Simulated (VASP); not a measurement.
Given:

```
CELL_PARAMETERS angstrom
      0.00000     2.59948     2.50530
      2.56889     0.00000     2.50530
      2.56889     2.59948     0.00000
ATOMIC_POSITIONS crystal
  Hf 0.00000 0.00000 0.00000
  O  0.25000 0.25000 0.25000
  O  0.73512 0.76488 0.76488
```

Calculation: PBE GGA, VASP's PBE PAW potentials (set 64) (plane waves; VASP). Run with 520 eV cut-off, 7×7×7 Γ-centred mesh, Gaussian smearing of 0.050 eV, potentials Hf_pv O.

Which forces act on the atoms, in eV/Å?

```json
[
 {"atom": "Hf1", "Fx": "0.145", "Fy": "0.000", "Fz": "0.000"},
 {"atom": "O2", "Fx": "0.591", "Fy": "0.000", "Fz": "0.000"},
 {"atom": "O3", "Fx": "-0.735", "Fy": "0.000", "Fz": "0.000"}
]
```

Give the stress tensor in GPa (positive for a compressed cell).

```
 -7.10    0.00    0.00
  0.00  -13.02    2.00
  0.00    2.00    3.56
```
The pressure is its mean diagonal, -5.52 GPa.

The compound is HfO2 in the fluorite structure, the high-temperature cubic form, which is unstable at 0 K; the monoclinic form is the stable one. The cell was not relaxed at this level, atoms are displaced from their ideal sites.
